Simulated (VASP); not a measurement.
# LaFeAsO with optB86b-vdW + U: from relaxation to properties, part 4 of 11

Aim: relax LaFeAsO with optB86b-vdW + U, compute its properties on that cell and hold them against experiment. The start is a cell from a database of measured crystal structures.

VASP 6.6.1; optB86b-vdW, DFT+U (Fe d 5 eV), spin-polarised from a ferromagnetic start; plane waves and PAW (La, Fe, As, O).

Still holding for the runs below: The magnetic state follows from one typed start and may not be the lowest. The k-mesh is coarse for a metal.

So far, moment of the cell, from the last line of the log (μB): step 2 (relaxing cell and atoms (optB86b-vdW + U)) 7.51.

**4. Single point with fields (optB86b-vdW + U)**

A single point on the relaxed cell gives a clean self-consistent state, with density, ELF and potential written out.

INCAR reads:

```
SYSTEM = LaFeAsO
PREC = Accurate
ENCUT = 520
EDIFF = 1E-06
NELM = 150
ISMEAR = 0
SIGMA = 0.05
LREAL = .FALSE.
ALGO = Normal
GGA = MK
AGGAC = 0
LUSE_VDW = .TRUE.
PARAM1 = 0.1234
PARAM2 = 1
LASPH = .TRUE.
NBANDS = 46
ISPIN = 2
MAGMOM = 0 0 3 3 0 0 0 0
LDAU = .TRUE.
LDAUTYPE = 2
LDAUL = -1 2 -1 -1
LDAUU = 0 5 0 0
LDAUJ = 0 0 0 0
LDAUPRINT = 1
LMAXMIX = 6
AMIX = 0.2
BMIX = 1E-04
AMIX_MAG = 0.8
BMIX_MAG = 1E-04
LORBIT = 11
LWAVE = .FALSE.
LCHARG = .TRUE.
ISIF = 2
LELF = .TRUE.
LVHAR = .TRUE.
```

POSCAR reads:

```
LaFeAsO
1.0
    4.0754417468      0.0000000000      0.0000000000
    0.0000000000      4.0754417468      0.0000000000
    0.0000000000      0.0000000000      9.2213156343
La Fe As O
2 2 2 2
Direct
    0.5000000000      0.0000000000      0.1319873081
    0.0000000000      0.5000000000      0.8680126919
    0.0000000000      0.0000000000      0.5000000000
    0.5000000000      0.5000000000      0.5000000000
    0.5000000000      0.0000000000      0.6750568421
    0.0000000000      0.5000000000      0.3249431579
    0.0000000000      0.0000000000      0.0000000000
    0.5000000000      0.5000000000      0.0000000000
```

KPOINTS reads:

```
Automatic mesh
0
Gamma
6 6 3
0 0 0
```

Potentials, in the order of the species: La, Fe, As and O (PBE family, release 64).

On the command line:

```console
$ mpirun -np 4 vasp_std
```

The log of the run:

```text
[banner, memory and clock lines left out]
running    4 mpi-ranks, on    1 nodes
 distrk:  each k-point on    4 cores,    1 groups
 distr:  one band on    1 cores,    4 groups

 POSCAR found type information on POSCAR LaFeAsO
 POSCAR found :  4 types and       8 ions
 [... a notice as in an earlier step ...]

 [... a notice as in an earlier step ...]

 LDA part: xc-table for (Slater+PW92), standard interpolation
|                                                                             |
|           W    W    AA    RRRRR   N    N  II  N    N   GGGG   !!!           |
|           W    W   A  A   R    R  NN   N  II  NN   N  G    G  !!!           |
|           W    W  A    A  R    R  N N  N  II  N N  N  G       !!!           |
|           W WW W  AAAAAA  RRRRR   N  N N  II  N  N N  G  GGG   !            |
|           WW  WW  A    A  R   R   N   NN  II  N   NN  G    G                |
|           W    W  A    A  R    R  N    N  II  N    N   GGGG   !!!           |
|                                                                             |
|     The number of bands has been changed from the values supplied in        |
|     The orbitals not found in the WAVECAR file will be initialized with     |
|     random numbers, which is usually adequate. For correlated               |
|     calculations, however, you should redo the groundstate calculation.     |
|     I found NBANDS = 46. Now, NBANDS = 48.                                  |
|                                                                             |

 POSCAR, INCAR and KPOINTS ok, starting setup
 FFT: planning ... GRIDC
 FFT: planning ... GRID_SOFT
 FFT: planning ... GRID
 WAVECAR not read
 entering main loop
       N       E                     dE             d eps       ncg     rms          rms(c)
DAV:   1     0.650856997391E+03    0.65086E+03   -0.21788E+04  3936   0.172E+03
DAV:   2     0.128246043039E+03   -0.52261E+03   -0.46421E+03  4280   0.342E+02
DAV:   3    -0.255520810575E+02   -0.15380E+03   -0.14223E+03  5096   0.183E+02
DAV:   4    -0.468099533766E+02   -0.21258E+02   -0.20365E+02  6712   0.683E+01
DAV:   5    -0.483693351084E+02   -0.15594E+01   -0.15288E+01  6688   0.202E+01    0.291E+01
DAV:   6    -0.529395448001E+02   -0.45702E+01   -0.19526E+02  6688   0.865E+01    0.520E+01
DAV:   7    -0.378968035788E+02    0.15043E+02   -0.90522E+01  6496   0.751E+01    0.143E+01
DAV:   8    -0.392195688992E+02   -0.13228E+01   -0.16747E+01  6560   0.195E+01    0.115E+01
DAV:   9    -0.381636073083E+02    0.10560E+01   -0.12466E+01  6848   0.288E+01    0.713E+00
DAV:  10    -0.385555938186E+02   -0.39199E+00   -0.34971E+00  6552   0.910E+00    0.789E+00
DAV:  11    -0.384299025780E+02    0.12569E+00   -0.20013E+00  6688   0.885E+00    0.436E+00
DAV:  12    -0.387262299840E+02   -0.29633E+00   -0.10497E+00  6672   0.547E+00    0.294E+00
DAV:  13    -0.388770062460E+02   -0.15078E+00   -0.42492E-01  6480   0.374E+00    0.217E+00
DAV:  14    -0.389894313321E+02   -0.11243E+00   -0.24682E-01  5848   0.338E+00    0.161E+00
DAV:  15    -0.390286497334E+02   -0.39218E-01   -0.13858E-01  6376   0.303E+00    0.116E+00
DAV:  16    -0.391002204452E+02   -0.71571E-01   -0.14788E-01  6040   0.215E+00    0.618E-01
DAV:  17    -0.390986197955E+02    0.16006E-02   -0.43856E-02  6504   0.127E+00    0.284E-01
DAV:  18    -0.390995616680E+02   -0.94187E-03   -0.11334E-02  6264   0.489E-01    0.225E-01
DAV:  19    -0.390993357513E+02    0.22592E-03   -0.65031E-03  6936   0.503E-01    0.133E-01
DAV:  20    -0.390992710894E+02    0.64662E-04   -0.16682E-03  6440   0.335E-01    0.799E-02
DAV:  21    -0.390992798067E+02   -0.87173E-05   -0.44279E-04  6432   0.130E-01    0.518E-02
DAV:  22    -0.390993172763E+02   -0.37470E-04   -0.16326E-04  6520   0.712E-02    0.227E-02
DAV:  23    -0.390993243580E+02   -0.70817E-05   -0.14055E-04  6928   0.671E-02    0.234E-02
DAV:  24    -0.390993180653E+02    0.62927E-05   -0.33318E-05  6848   0.376E-02    0.117E-02
DAV:  25    -0.390993158898E+02    0.21755E-05   -0.14420E-05  6544   0.165E-02    0.430E-03
DAV:  26    -0.390993153907E+02    0.49907E-06   -0.86684E-07  2976   0.102E-02
   1 F= -.39099315E+02 E0= -.39097632E+02  d E =-.336728E-02  mag=     7.5083
```

It took 2.5 min on 4 MPI ranks of AMD EPYC 9R45, shared host; peak memory 1.4 GiB.

OUTCAR, selected parts (step 4):

```text
  LATTYP: Found a simple tetragonal cell.
 ALAT       =     4.0754417468
 C/A-ratio  =     2.2626542611

 Found     20 irreducible k-points:

   k-points           NKPTS =     20   k-points in BZ     NKDIM =     20   number of bands    NBANDS=     48

   ENCUT  =  520.0 eV  38.22 Ry    6.18 a.u.   7.58  7.58 17.15*2*pi/ulx,y,z

   NELECT =      60.0000    total number of electrons

atom =   3  type =  2  l = 2

 onsite density matrix

spin component  1

  0.9537  0.0000  0.0000 -0.0000 -0.0000
  0.0000  0.9585 -0.0000  0.0000  0.0000
  0.0000 -0.0000  0.9622 -0.0000  0.0000
 -0.0000  0.0000 -0.0000  0.9585  0.0000
 -0.0000  0.0000  0.0000  0.0000  0.9578

spin component  2

  0.9042 -0.0000  0.0000  0.0000  0.0000
 -0.0000  0.1293  0.0000  0.0000  0.0000
  0.0000  0.0000  0.0605 -0.0000  0.0000
  0.0000  0.0000 -0.0000  0.1293 -0.0000
  0.0000  0.0000  0.0000 -0.0000  0.0588

 occupancies and eigenvectors

  o =  0.0588  v =  0.0000  0.0000  0.0000  0.0000  0.0000  0.0000 -0.0000 -0.0000  0.0000  1.0000      0.0000  0.0000  0.0000  0.0000  0.0000  0.0000  0.0000  0.0000  0.0000  0.0000
  o =  0.0605  v =  0.0000  0.0000  0.0000  0.0000  0.0000  0.0000  0.0000  1.0000  0.0000  0.0000      0.0000  0.0000  0.0000  0.0000  0.0000  0.0000  0.0000  0.0000  0.0000  0.0000
  o =  0.1293  v =  0.0000  0.0000  0.0000  0.0000  0.0000  0.0000  0.9333 -0.0000  0.3590  0.0000      0.0000  0.0000  0.0000  0.0000  0.0000  0.0000  0.0000  0.0000  0.0000  0.0000
  o =  0.1293  v =  0.0000  0.0000  0.0000  0.0000  0.0000  0.0000  0.3590 -0.0000 -0.9333  0.0000      0.0000  0.0000  0.0000  0.0000  0.0000  0.0000  0.0000  0.0000  0.0000  0.0000
  o =  0.9042  v =  0.0000  0.0000  0.0000  0.0000  0.0000  1.0000  0.0000  0.0000  0.0000  0.0000      0.0000  0.0000  0.0000  0.0000  0.0000  0.0000  0.0000  0.0000  0.0000  0.0000
  o =  0.9537  v =  1.0000  0.0000  0.0000  0.0000  0.0000  0.0000  0.0000  0.0000  0.0000  0.0000      0.0000  0.0000  0.0000  0.0000  0.0000  0.0000  0.0000  0.0000  0.0000  0.0000
  o =  0.9578  v =  0.0000  0.0000  0.0000  0.0000  1.0000  0.0000  0.0000  0.0000  0.0000  0.0000      0.0000  0.0000  0.0000  0.0000  0.0000  0.0000  0.0000  0.0000  0.0000  0.0000
  o =  0.9585  v =  0.0000 -0.1428  0.0000 -0.9898  0.0000  0.0000  0.0000  0.0000  0.0000  0.0000      0.0000  0.0000  0.0000  0.0000  0.0000  0.0000  0.0000  0.0000  0.0000  0.0000
  o =  0.9585  v =  0.0000  0.9898  0.0000 -0.1428 -0.0000  0.0000  0.0000  0.0000  0.0000  0.0000      0.0000  0.0000  0.0000  0.0000  0.0000  0.0000  0.0000  0.0000  0.0000  0.0000
  o =  0.9622  v =  0.0000  0.0000 -1.0000 -0.0000  0.0000  0.0000  0.0000  0.0000  0.0000  0.0000      0.0000  0.0000  0.0000  0.0000  0.0000  0.0000  0.0000  0.0000  0.0000  0.0000

atom =   4  type =  2  l = 2

 onsite density matrix

spin component  1

  0.9537  0.0000 -0.0000 -0.0000 -0.0000
  0.0000  0.9585 -0.0000 -0.0000  0.0000
 -0.0000 -0.0000  0.9622 -0.0000  0.0000
 -0.0000 -0.0000 -0.0000  0.9585 -0.0000
 -0.0000  0.0000  0.0000 -0.0000  0.9578

spin component  2

  0.9042 -0.0000 -0.0000  0.0000  0.0000
 -0.0000  0.1293  0.0000 -0.0000  0.0000
 -0.0000  0.0000  0.0605 -0.0000 -0.0000
  0.0000 -0.0000 -0.0000  0.1293  0.0000
  0.0000  0.0000 -0.0000  0.0000  0.0588

 occupancies and eigenvectors

  o =  0.0588  v =  0.0000  0.0000  0.0000  0.0000  0.0000  0.0000 -0.0000  0.0000  0.0000  1.0000      0.0000  0.0000  0.0000  0.0000  0.0000  0.0000  0.0000  0.0000  0.0000  0.0000
  o =  0.0605  v =  0.0000  0.0000  0.0000  0.0000  0.0000  0.0000  0.0000 -1.0000  0.0000  0.0000      0.0000  0.0000  0.0000  0.0000  0.0000  0.0000  0.0000  0.0000  0.0000  0.0000
  o =  0.1293  v =  0.0000  0.0000  0.0000  0.0000  0.0000  0.0000  0.0184 -0.0000 -0.9998  0.0000      0.0000  0.0000  0.0000  0.0000  0.0000  0.0000  0.0000  0.0000  0.0000  0.0000
  o =  0.1293  v =  0.0000  0.0000  0.0000  0.0000  0.0000  0.0000 -0.9998 -0.0000 -0.0184 -0.0000      0.0000  0.0000  0.0000  0.0000  0.0000  0.0000  0.0000  0.0000  0.0000  0.0000
  o =  0.9042  v =  0.0000  0.0000  0.0000  0.0000  0.0000  1.0000  0.0000  0.0000  0.0000  0.0000      0.0000  0.0000  0.0000  0.0000  0.0000  0.0000  0.0000  0.0000  0.0000  0.0000
  o =  0.9537  v =  1.0000  0.0000  0.0000  0.0000  0.0000  0.0000  0.0000  0.0000  0.0000  0.0000      0.0000  0.0000  0.0000  0.0000  0.0000  0.0000  0.0000  0.0000  0.0000  0.0000
  o =  0.9578  v =  0.0000 -0.0000 -0.0000 -0.0000  1.0000  0.0000  0.0000  0.0000  0.0000  0.0000      0.0000  0.0000  0.0000  0.0000  0.0000  0.0000  0.0000  0.0000  0.0000  0.0000
  o =  0.9585  v =  0.0000 -0.9959  0.0000  0.0903 -0.0000  0.0000  0.0000  0.0000  0.0000  0.0000      0.0000  0.0000  0.0000  0.0000  0.0000  0.0000  0.0000  0.0000  0.0000  0.0000
  o =  0.9585  v =  0.0000 -0.0903 -0.0000 -0.9959 -0.0000  0.0000  0.0000  0.0000  0.0000  0.0000      0.0000  0.0000  0.0000  0.0000  0.0000  0.0000  0.0000  0.0000  0.0000  0.0000
  o =  0.9622  v =  0.0000 -0.0000 -1.0000  0.0000 -0.0000  0.0000  0.0000  0.0000  0.0000  0.0000      0.0000  0.0000  0.0000  0.0000  0.0000  0.0000  0.0000  0.0000  0.0000  0.0000

 E-fermi :   6.2155

 spin component 1
 k-point     1 :       0.0000    0.0000    0.0000
  band No.  band energies     occupation
    ...
     28       3.3393      1.00000
     29       3.3393      1.00000
     30       4.7857      1.00000
     31       4.7857      1.00000
     32       5.9958      1.00000
     33       6.6073      0.00000
     34       6.6073      0.00000
     35       7.8705      0.00000
     36       8.1642      0.00000
     37       8.4555      0.00000
    ...

 k-point     2 :       0.1667    0.0000    0.0000
  band No.  band energies     occupation
    ...
     29       3.6080      1.00000
     30       3.7153      1.00000
     31       5.0042      1.00000
     32       5.5524      1.00000
     33       5.8482      1.00000
     34       6.5469      0.00000
     35       8.1404      0.00000
     36       8.5945      0.00000
     37       8.8715      0.00000
     38       9.0887      0.00000
    ...

 k-point     3 :       0.3333    0.0000    0.0000
  band No.  band energies     occupation
    ...
     29       2.8445      1.00000
     30       3.4006      1.00000
     31       4.9612      1.00000
     32       5.3710      1.00000
     33       5.4571      1.00000
     34       6.3240      0.00107
     35       8.4048      0.00000
     36       8.6504      0.00000
     37       8.8552      0.00000
     38       8.9678      0.00000
    ...

 k-point     4 :       0.5000    0.0000    0.0000
  band No.  band energies     occupation
    ...
     30       3.1651      1.00000
     31       5.0263      1.00000
     32       5.0263      1.00000
     33       5.9307      1.00000
     34       5.9307      1.00000
     35       8.5377      0.00000
     36       8.5377      0.00000
     37       8.7489      0.00000
     38       8.7489      0.00000
     39       9.2328      0.00000
    ...

Total vdW correction in eV:     10.0588781

  Total       -0.0077944     -0.0077944      0.0298647      0.0000000      0.0000000     -0.0000000
  in kB       -0.0815361     -0.0815361      0.3124112      0.0000000      0.0000000     -0.0000000
  external PRESSURE =       0.0497797 kB  Pullay stress =       0.0000000 kB

  energy-cutoff  :      520.00
  volume of cell :      153.16
      direct lattice vectors                 reciprocal lattice vectors
     4.075441747  0.000000000  0.000000000     0.245372174  0.000000000  0.000000000
     0.000000000  4.075441747  0.000000000     0.000000000  0.245372174  0.000000000
     0.000000000  0.000000000  9.221315634     0.000000000  0.000000000  0.108444396

 POSITION                                       TOTAL-FORCE (eV/Angst)
 -----------------------------------------------------------------------------------
      2.03772      0.00000      1.21710        -0.000000      0.000000     -0.002913
      0.00000      2.03772      8.00422        -0.000000      0.000000      0.002913
      0.00000      0.00000      4.61066        -0.000000      0.000000      0.000000
      2.03772      2.03772      4.61066         0.000000     -0.000000      0.000000
      2.03772      0.00000      6.22491        -0.000000      0.000000     -0.000018
      0.00000      2.03772      2.99640        -0.000000     -0.000000      0.000018
      0.00000      0.00000      0.00000        -0.000000      0.000000      0.000000
      2.03772      2.03772      0.00000        -0.000000     -0.000000      0.000000
 -----------------------------------------------------------------------------------
    total drift:                                0.000000      0.000000      0.000000

  FREE ENERGIE OF THE ION-ELECTRON SYSTEM (eV)
  ---------------------------------------------------
  free  energy   TOTEN  =       -39.0993153907 eV

  energy  without entropy=      -39.0959481114  energy(sigma->0) =      -39.09763175

Total vdW correction in eV:     10.0589783

 magnetization (x)
# of ion       s       p       d       f       tot
--------------------------------------------------
    1        0.001  -0.001   0.005   0.009   0.015
    2        0.001  -0.001   0.005   0.009   0.015
    3        0.035   0.045   3.504   0.000   3.584
    4        0.035   0.045   3.504   0.000   3.584
    5        0.006   0.004   0.003   0.000   0.013
    6        0.006   0.004   0.003   0.000   0.013
    7        0.001   0.007   0.000   0.000   0.007
    8        0.001   0.007   0.000   0.000   0.007
--------------------------------------------------
tot          0.083   0.112   7.024   0.019   7.237

[... 6 parts as in an earlier step ...]

[... 9 further parts left out ...]
```

With spin, VASP writes an ELF for each channel.

Numbers from this step:

```
SCF cycles                                        : 26
bands                                             : 48
pressure                                          : 0.004978 GPa
moment of the cell, from the last line of the log : 7.508 μB
```

Valence electrons inside each PAW sphere by angular momentum. Sphere charges, by row:

```csv
atom,s (e),p (e),d (e),f (e),tot (e)
La1,2.008,5.676,0.652,0.238,8.574
La2,2.008,5.676,0.652,0.238,8.574
Fe3,0.372,0.381,6.054,0,6.806
Fe4,0.372,0.381,6.054,0,6.806
As5,1.212,1.598,0.021,0,2.832
As6,1.212,1.598,0.021,0,2.832
O7,1.565,3.462,0,0,5.027
O8,1.565,3.462,0,0,5.027
```

Spin density in the ac plane at fractional y = 0.000, with atoms of La and Fe and As and O within 0.2 Å of it.

Ten even steps from '0' (0.0 e/Å³) to '9' (4.6 e/Å³), each cell a mean:
```
00000000000000
00000000000000
00000000000000
00000000000000
00000000000000
00000000000000
00000000000000
00000000000000
00000000000000
00000000000000
53100000000014
96200000000037
85100000000036
21000000000001
00000000000000
00000000000000
00000000000000
00000000000000
00000000000000
00000000000000
00000000000000
00000000000000
00000000000000
00000000000000
```
Columns run along a (4.1 Å), rows up along c (9.2 Å). Atoms in or near the plane, at fractional coordinates: La at (0.50, 0.13), Fe at (0.00, 0.50), As at (0.50, 0.68), O at (0.00, 0.00).

Electrostatic potential energy in the ac plane at fractional y = 0.000, with atoms of La and Fe and As and O within 0.2 Å of it. With pseudopotentials it is smooth inside the atoms' cores, unlike the true potential.

Values in eV, 24 rows by 14 columns, each cell a mean:
```
-50 -40  -6   1   1   0  -2  -2  -1   0   2   1 -18 -45
-10  -4   2   3   3   2   2   2   2   3   3   3   0  -6
  2   2   3   3   3   3   3   3   3   3   3   3   3   2
  2   2   3   3   3   3   3   3   3   3   3   3   2   2
  2   2   2   2   2   0  -1  -2  -1   1   2   2   2   2
  3   3   2   1  -3 -11 -24 -27 -20  -9  -1   1   2   3
  3   3   2  -1 -15 -37 -39 -35 -42 -32  -7   0   2   3
  2   2   1  -2 -24 -43 -23 -10 -35 -42 -12  -1   2   2
 -1  -1   0  -2 -17 -39 -39 -34 -42 -34  -8  -2   0  -1
-13 -11  -5  -3  -5 -14 -28 -30 -23 -11  -3  -3  -7 -11
-26 -23 -14  -6  -2  -1  -3  -4  -2  -1  -3  -8 -18 -24
-32 -28 -19 -10  -1   1   2   2   2   1  -4 -12 -23 -29
-30 -26 -18  -8  -1   2   3   3   3   1  -3 -11 -21 -28
-20 -17 -10  -3   1   2   3   3   3   2   0  -5 -13 -18
 -6  -4  -1   0   2   2   3   3   3   2   1   0  -3  -5
  1   1   2   2   2   2   1   1   2   2   2   2   2   1
  3   3   2   2   0  -1  -2  -2  -1   0   1   2   3   3
  3   2   1   0  -4  -7 -10 -11  -9  -6  -2   0   2   3
  2   2  -1  -4 -13 -25 -41 -45 -35 -21  -9  -3   0   2
  2   1  -3  -9 -30 -60 -75 -75 -72 -52 -19  -7  -1   1
  2   1  -3 -12 -43 -71 -75 -75 -75 -67 -26  -9  -1   2
  0   0  -2  -9 -33 -63 -75 -75 -73 -56 -20  -7  -1   0
-34 -21  -3  -4 -14 -29 -49 -54 -42 -24  -9  -3  -8 -26
-49 -50 -12  -1  -3  -7 -12 -13 -10  -6  -2  -1 -28 -51
```
Columns run along a (4.1 Å; values clipped at the 3rd and 97th percentile), rows up along c (9.2 Å). Atoms in or near the plane, at fractional coordinates: La at (0.50, 0.13), Fe at (0.00, 0.50), As at (0.50, 0.68), O at (0.00, 0.00).

ELF of up spins in the ac plane at fractional y = 0.000, with atoms of La and Fe and As and O within 0.2 Å of it. It is the smooth field of the valence electrons, not physical close to the nuclei.

Ten even steps from '_' (0.00) to '@' (0.89), each cell a mean:
```
##%%%%**::__________--##@@%%
@@%%##++..__________::++%%%%
++==--..____......____..--++
....__..::==****++==....__..
____::==##%%@@@@@@%%**--..__
....==##@@@@@@@@@@@@%%##--..
..--**%%@@@@%%##%%@@@@%%++::
::--**%%@@%%++==**%%%%##++::
::::==##%%%%****##%%%%**--::
::::::==##%%%%%%%%%%**--::::
____..::==**######++--::..__
____..::::--======--..::____
____..::....::::......::..__
....::::......__......::::..
::::::......______....::::::
::::::..____________....::::
::....________..________....
....____::==****++--..____..
______::##@@@@@@@@%%++..____
____..++@@@@%%##%%@@%%==____
::....++@@@@++--##@@%%==..::
##**::--%%@@%%##%%@@**::==##
%%@@##--==%%@@@@@@##--==%%@@
==##%%++..--**##++::::##@@**
```
Columns run along a (4.1 Å), rows up along c (9.2 Å). Atoms in or near the plane, at fractional coordinates: La at (0.50, 0.13), Fe at (0.00, 0.50), As at (0.50, 0.68), O at (0.00, 0.00).

In this run the pressure is 0.00 GPa, small enough to go on.

(Continued in part 5 of 11.)

[Lines on the potential files, build, host, timing and source positions are cut from VASP's logs without a mark.]

[Logs are printed without paths, hosts, clocks, repeated set-up lines and the standing remarks that a program may print on its own settings, such as how far it seeks lower states.]

[Hosts, paths, dates, database ids (printed as entryN), source tags and the programs' standing remarks are cut or masked in the printed files.]

[A measured line is paired with the nearest computed mode of its activity, which favours agreement.]

[In band tables of VASP the shares of atoms and orbitals are scaled to a sum of 1 inside the atoms' spheres.]
